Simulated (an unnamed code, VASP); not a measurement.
# NaTiBr3 in two plane-wave programs, part 2 of 2

One calculation is typed for both programs; each brings its own data sets. How far apart do they land? The cell is generated by rule, not measured, and may not be a known phase. The cell is taken from a series of runs on this material, whose earlier steps may have relaxed, scaled, displaced or heated it; both programs get it as it stands.

VASP 6.6.1 and the unnamed code.

So far: Set-up; the unnamed code: relaxation of cell and atoms, PBEsol.

### 3. VASP: relaxation of cell and atoms, PBEsol

Level of this step: VASP Kohn-Sham DFT of a periodic cell, PBEsol, VASP PAW PBE potentials, recommended, no spin polarisation; plane waves and PAW (Na_pv, Ti_sv, Br); invented cell (VASP).

The same cell, functional, mesh and smearing now go to VASP, with its own data sets.

Lines of VASP's logs that name or quote its potential files are left out.

The input, INCAR:

```
SYSTEM = NaTiBr3
ALGO     = Normal         ! electronic algorithm
EDIFF    = 1E-6           ! SCF threshold, eV
EDIFFG   = -0.01          ! ionic threshold
ENCUT    = 600            ! plane-wave cutoff, eV
GGA      = PS             ! functional
IBRION   = 2              ! ionic algorithm
ISIF     = 3              ! what is computed and relaxed
ISMEAR   = -1             ! smearing method
LASPH    = .True.         ! aspherical terms in the spheres
LCHARG   = .False.        ! write CHGCAR
LREAL    = .False.        ! projectors in reciprocal space
LWAVE    = .False.        ! write WAVECAR
NELM     = 80             ! most SCF steps
NSW      = 100            ! ionic steps
PREC     = Accurate       ! precision mode
SIGMA    = 0.02           ! smearing width, eV
```

The input, POSCAR:

```
NaTiBr3
1.0
    5.4648000000      0.0000000000      0.0000000000
    0.0000000000      5.4648000000      0.0000000000
    0.0000000000      0.0000000000      5.4648000000
Na Ti Br
1 1 3
Direct
    0.0000000000      0.0000000000      0.0000000000
    0.5000000000      0.5000000000      0.5000000000
    0.5000000000      0.5000000000      0.0000000000
    0.5000000000      0.0000000000      0.5000000000
    0.0000000000      0.5000000000      0.5000000000
```

The input, KPOINTS:

```
k-points
0
Gamma
  4 4 4
  0 0 0
```

The projector-augmented-wave data sets are Na_pv, Ti_sv and Br (PBE family, release 64).

Command:

```sh
$ mpirun -np 1 vasp_std > vasp.out
```

Numbers of over 12 decimals in the logs are rounded to 6 here.

Output:

```text
[banner, memory and clock lines left out]
POSCAR found type information on POSCAR NaTiBr
 POSCAR found :  3 types and       5 ions
|                                                                             |
|                                                                             |
|     You enforced a specific xc type in the INCAR file but a different       |
|     [... a line on the potential file left out ...]
|     I HOPE YOU KNOW WHAT YOU ARE DOING!                                     |
|                                                                             |

 LDA part: xc-table for (Slater+PW92), standard interpolation
 POSCAR, INCAR and KPOINTS ok, starting setup
 FFT: planning ... GRIDC
 FFT: planning ... GRID_SOFT
 FFT: planning ... GRID
 WAVECAR not read
 entering main loop
N       E                     dE             d eps       ncg     rms          rms(c)
DAV:   1     0.432445086193E+03    0.43245E+03   -0.19910E+04   480   0.172E+03
DAV:   2     0.384697906304E+02   -0.39398E+03   -0.38904E+03   552   0.427E+02
DAV:   3    -0.182570520685E+02   -0.56727E+02   -0.56206E+02   768   0.146E+02
DAV:   4    -0.212891481537E+02   -0.30321E+01   -0.30219E+01   744   0.325E+01
DAV:   5    -0.215070050986E+02   -0.21786E+00   -0.21711E+00   704   0.479E+00    0.110E+01
DAV:   6    -0.204807046765E+02    0.10263E+01   -0.32362E+01   664   0.253E+01    0.468E+00
DAV:   7    -0.198972432898E+02    0.58346E+00   -0.26717E+00   592   0.138E+01    0.242E+00
DAV:   8    -0.198603332047E+02    0.36910E-01   -0.11709E-01   688   0.195E+00    0.161E+00
DAV:   9    -0.198068340195E+02    0.53499E-01   -0.16013E-01   616   0.189E+00    0.341E-01
DAV:  10    -0.198054237854E+02    0.14102E-02   -0.70586E-03   600   0.562E-01    0.213E-01
DAV:  11    -0.198056240729E+02   -0.20029E-03   -0.23995E-03   600   0.335E-01    0.140E-01
DAV:  12    -0.198056268619E+02   -0.27891E-05   -0.21692E-04   632   0.902E-02    0.238E-02
DAV:  13    -0.198056274492E+02   -0.58727E-06   -0.49783E-05   600   0.424E-02    0.117E-02
DAV:  14    -0.198056277021E+02   -0.25287E-06   -0.74147E-06   656   0.203E-02
   1 F= -.19805628E+02 E0= -.19802030E+02  d E =-.198056E+02
[...]
2 F= -.20252925E+02 E0= -.20249748E+02  d E =-.447298E+00
[...]
3 F= -.20293868E+02 E0= -.20290631E+02  d E =-.488240E+00
       N       E                     dE             d eps       ncg     rms          rms(c)
DAV:   1    -0.203032125038E+02   -0.93458E-02   -0.19962E-01   584   0.450E+00    0.667E-01
DAV:   2    -0.202958841742E+02    0.73283E-02   -0.41308E-02   584   0.179E+00    0.252E-01
DAV:   3    -0.202944539977E+02    0.14302E-02   -0.64790E-03   568   0.636E-01    0.153E-01
DAV:   4    -0.202940789224E+02    0.37508E-03   -0.22094E-03   616   0.353E-01    0.566E-02
DAV:   5    -0.202941100071E+02   -0.31085E-04   -0.31680E-04   720   0.107E-01    0.310E-02
DAV:   6    -0.202941251848E+02   -0.15178E-04   -0.22505E-05   736   0.186E-02    0.198E-02
DAV:   7    -0.202941336622E+02   -0.84774E-05   -0.14372E-05   592   0.214E-02    0.250E-03
DAV:   8    -0.202941342626E+02   -0.60042E-06   -0.29646E-06   504   0.584E-03
   4 F= -.20294134E+02 E0= -.20290889E+02  d E =-.488507E+00
[... lines that VASP prints between these steps are left out, but for these:]
 ZBRENT: extrapolating
 reached required accuracy - stopping structural energy minimisation
```

From OUTCAR (step 3):

```text
 ion  position               nearest neighbor table
   1  0.000  0.000  0.000-
   2  0.500  0.500  0.500-   3 2.73   4 2.73   5 2.73   3 2.73   4 2.73   5 2.73
   3  0.500  0.500  0.000-   2 2.73   2 2.73
   4  0.500  0.000  0.500-   2 2.73   2 2.73
   5  0.000  0.500  0.500-   2 2.73   2 2.73

----------------------------------------------------------------------------------------

  volume of cell :     163.2010

  direct lattice vectors                    reciprocal lattice vectors
     5.464800000  0.000000000  0.000000000     0.182989313  0.000000000  0.000000000
     0.000000000  5.464800000  0.000000000     0.000000000  0.182989313  0.000000000
     0.000000000  0.000000000  5.464800000     0.000000000  0.000000000  0.182989313

 Following reciprocal coordinates:
            Coordinates               Weight
  0.000000  0.000000  0.000000      1.000000
  0.250000  0.000000  0.000000      6.000000
  0.500000  0.000000  0.000000      3.000000
  0.250000  0.250000  0.000000     12.000000
  0.500000  0.250000  0.000000     12.000000
  0.500000  0.500000  0.000000      3.000000
  0.250000  0.250000  0.250000      8.000000
  0.500000  0.250000  0.250000     12.000000
  0.500000  0.500000  0.250000      6.000000
  0.500000  0.500000  0.500000      1.000000
   k-points           NKPTS =     10   k-points in BZ     NKDIM =     10   number of bands    NBANDS=     24
   number of dos      NEDOS =    301   number of ions     NIONS =      5
   total plane-waves  NPLWV = 110592
   dimension x,y,z NGX =    48 NGY =   48 NGZ =   48
   dimension x,y,z NGXF=    96 NGYF=   96 NGZF=   96
   ions per type =               1   1   3
   NGX,Y,Z   is equivalent  to a cutoff of  14.60, 14.60, 14.60 a.u.
   NGXF,Y,Z  is equivalent  to a cutoff of  29.20, 29.20, 29.20 a.u.
 SYSTEM =  NaTiBr3
[...]
14      -0.4688      2.00000
     15      -0.3762      2.00000
     16      -0.3762      2.00000
     17      -0.1769      2.00000
     18       0.3031      2.00000
     19       0.3031      2.00000
     20       3.4583      2.00000
     21       4.0389      1.98797
     22       4.0389      1.98797
     23       4.4851      0.00000
     24       4.8299      0.00000

 k-point     3 :       0.5000    0.0000    0.0000
  band No.  band energies     occupation
      1     -53.4332      2.00000
      2     -29.8698      2.00000
      3     -29.8659      2.00000
      4     -29.8659      2.00000
      5     -22.1458      2.00000
      6     -22.1453      2.00000
      7     -22.1453      2.00000
      8     -12.9780      2.00000
      9     -12.5687      2.00000
     10     -12.4075      2.00000
     11      -2.3021      2.00000
     12      -1.8191      2.00000
     13      -1.8191      2.00000
     14      -1.1912      2.00000
     15      -0.8309      2.00000
     16      -0.8309      2.00000
     17      -0.3117      2.00000
     18       0.2787      2.00000
     19       0.2787      2.00000
     20       3.4813      2.00000
     21       4.4878      0.00000
     22       4.5974      0.00000
     23       4.5974      0.00000
     24       5.1634      0.00000

 k-point     4 :       0.2500    0.2500    0.0000
  band No.  band energies     occupation
      1     -53.4332      2.00000
      2     -29.8679      2.00000
      3     -29.8679      2.00000
      4     -29.8659      2.00000
      5     -22.1456      2.00000
      6     -22.1455      2.00000
      7     -22.1453      2.00000
      8     -13.0164      2.00000
      9     -12.4860      2.00000
     10     -12.4447      2.00000
     11      -2.5510      2.00000
     12      -1.8986      2.00000
     13      -1.8334      2.00000
     14      -1.3494      2.00000
     15      -0.4588      2.00000
     16      -0.3759      2.00000
     17      -0.2173      2.00000
     18      -0.0778      2.00000
     19       0.3393      2.00000
     20       4.0256      1.99379
     21       4.0764      1.92413
     22       4.2543      0.00692
     23       4.6717      0.00000
     24       5.6903      0.00000

 k-point     5 :       0.5000    0.2500    0.0000
  band No.  band energies     occupation
      1     -53.4332      2.00000
      2     -29.8697      2.00000
      3     -29.8678      2.00000
      4     -29.8659      2.00000
      5     -22.1458      2.00000
      6     -22.1455      2.00000
      7     -22.1453      2.00000
      8     -12.8674      2.00000
      9     -12.5605      2.00000
     10     -12.4517      2.00000
     11      -2.7028      2.00000
     12      -1.8790      2.00000
     13      -1.6536      2.00000
     14      -1.6484      2.00000
     15      -0.8102      2.00000
     16      -0.7470      2.00000
     17      -0.2667      2.00000
     18      -0.2112      2.00000
     19       0.4569      2.00000
     20       4.0632      1.96000
     21       4.6025      0.00000
     22       4.6747      0.00000
     23       4.6997      0.00000
     24       6.1411      0.00000

------------------------ aborting loop because EDIFF is reached ----------------------------------------

  FORCE on cell =-STRESS in cart. coord.  units (eV):
  Direction    XX          YY          ZZ          XY          YZ          ZX
  --------------------------------------------------------------------------------------
  augment    89.54512    89.54512    89.54512    -0.00000     0.00000     0.00000
  -------------------------------------------------------------------------------------
  Total        0.0233586      0.0233586      0.0233586     -0.0000000      0.0000000     -0.0000000
  in kB        0.2776526      0.2776526      0.2776526     -0.0000000      0.0000000     -0.0000000
  external PRESSURE =       0.2776526 kB  Pullay stress =       0.0000000 kB

 VOLUME and BASIS-vectors are now :
 -----------------------------------------------------------------------------
  energy-cutoff  :      600.00
  volume of cell :      134.79
      direct lattice vectors                 reciprocal lattice vectors
     5.127257660 -0.000000000 -0.000000000     0.195036034  0.000000000 -0.000000000
    -0.000000000  5.127257660 -0.000000000     0.000000000  0.195036034 -0.000000000
     0.000000000  0.000000000  5.127257660     0.000000000  0.000000000  0.195036034

 POSITION                                       TOTAL-FORCE (eV/Angst)
 -----------------------------------------------------------------------------------
      0.00000      0.00000      0.00000        -0.000000     -0.000000      0.000000
      2.56363      2.56363      2.56363         0.000000      0.000000      0.000000
      2.56363      2.56363     -0.00000        -0.000000     -0.000000      0.000000
      2.56363      0.00000      2.56363        -0.000000     -0.000000      0.000000
     -0.00000      2.56363      2.56363        -0.000000     -0.000000      0.000000
 -----------------------------------------------------------------------------------
    total drift:                                0.000000     -0.000000     -0.000000

  FREE ENERGIE OF THE ION-ELECTRON SYSTEM (eV)
  ---------------------------------------------------
  free  energy   TOTEN  =       -20.2941342626 eV

  energy  without entropy=      -20.2876430438  energy(sigma->0) =      -20.29088865

 reached required accuracy - stopping structural energy minimisation

[... 5 further parts left out ...]
```

This run has no spin polarisation, so a moment on Ti, if there is one, isn't seen.

### 4. Side by side

Known differences besides the potentials themselves: the data sets hold 42 valence electrons in the unnamed code (on its default PAW (the set named soft_2) files) and 40 in VASP; the cutoff is 420 eV in the unnamed code and 600 eV in VASP; the unnamed code makes its cores anew for this functional, VASP keeps those of its PBE data sets; the unnamed code adds a Pulay correction to the stress that steers its cell, VASP none. Total energies have different zeros and are not compared.

The two programs side by side:

| quantity | unnamed code | VASP | difference |
| --- | --- | --- | --- |
| volume (Å³) | 134.74 | 134.79 | -0.04 % |
| edge a after relaxation, in the typed setting (Å) | 5.127 | 5.127 | -0.01 % |

### 5. Summary of results

| Item | Value |
| --- | --- |
| difference in volume (relaxation of cell and atoms, PBEsol) | -0.040 % |

**Reading.** The difference in volume is -0.040 % (relaxation of cell and atoms, PBEsol), within the 1.2 % picked in this series as the mark of a large difference, as far as the stopping tolerances let one tell. The data sets hold unlike numbers of valence electrons (42 in the unnamed code and 40 in VASP), so part of the differences may come from the potentials. Such differences can come from data sets, numerical settings and the points named under the comparisons, not from the functional's error against experiment.

[Lines on the potential files, build, host, timing and source positions are cut from VASP's logs without a mark.]

[Logs are printed without paths, hosts, clocks, repeated set-up lines and the standing remarks that a program may print on its own settings, such as how far it seeks lower states.]

[Hosts, paths, dates, database ids (printed as entryN), source tags and the programs' standing remarks are cut or masked in the printed files.]

[VASP runs that did not converge can be left out without a line of their own.]
